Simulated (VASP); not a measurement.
Computed with PBEsol GGA, VASP's PBE PAW potentials (set 64) (plane waves; VASP). For the alloy's cell: Settings: 400 eV cut-off, 10×10×3 Γ-centred mesh, tetrahedra with Blöchl corrections, potentials Cd Te Se.

```tsv
end member	E (eV/atom)	V (Å³/atom)	gap (eV)
CdSe (zinc blende)	-3.0875	28.09	0.48
CdTe (zinc blende)	-2.7442	34.08	0.66
```

An ordered cell with a fraction 0.25 of the second end member relaxes to

```
CELL_PARAMETERS angstrom
      0.00000     3.09055     3.09055
      3.09055     0.00000     3.09055
     12.36104    12.36104     0.00116
ATOMIC_POSITIONS crystal
  Cd 0.01650 0.01650 0.98762
  Cd 0.98453 0.98453 0.26160
  Cd 0.99407 0.99407 0.50444
  Cd 0.00504 0.00504 0.74622
  Te 0.24640 0.24640 0.06520
  Se 0.24073 0.24073 0.31945
  Se 0.25125 0.25125 0.56156
  Se 0.26148 0.26148 0.80389
```

Unless said otherwise, spin-orbit coupling is left out, though it shifts the bands of the heavy elements here.

Question: Estimate the mixing energy and the deviation from a linear volume.

Answer: Its energy is -2.9894 eV/atom, so the mixing energy is 12 meV/atom. The volume of 29.52 Å³/atom lies -0.2 % from the linear mean.
